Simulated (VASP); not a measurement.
All values below come from PBE GGA, VASP's PBE PAW potentials (set 64) (plane waves; VASP 6.6.1). For the first row: Numerical set-up: 520 eV cut-off, 14×14×3 Γ-centred mesh, tetrahedra with Blöchl corrections, potentials Al Cr_pv C.

```tsv
system	energy (eV/atom)
AlCr2C (sg194)	-8.1858
Al (fcc)	-3.7456
Cr (bcc, AFM order)	-9.5309
C (graphite)	-9.2262
```

No magnetic moments were set for AlCr2C, unlike for the Cr reference, and a magnetic order of the compound, which was not tried, could lie lower. The references are the elements' solids at the same level; no temperature or zero-point terms are added.  Graphite was relaxed without a dispersion term, so the distance and binding between its weakly bound layers are unreliable; AlCr2C has no such weakly bound layers.

Question: What is the formation energy per atom of AlCr2C?

Answer: The references average (2×(-3.7456) + 4×(-9.5309) + 2×(-9.2262))/8 = -8.0084 eV, so the formation energy is -8.1858 − (-8.0084) = -0.177 eV/atom.
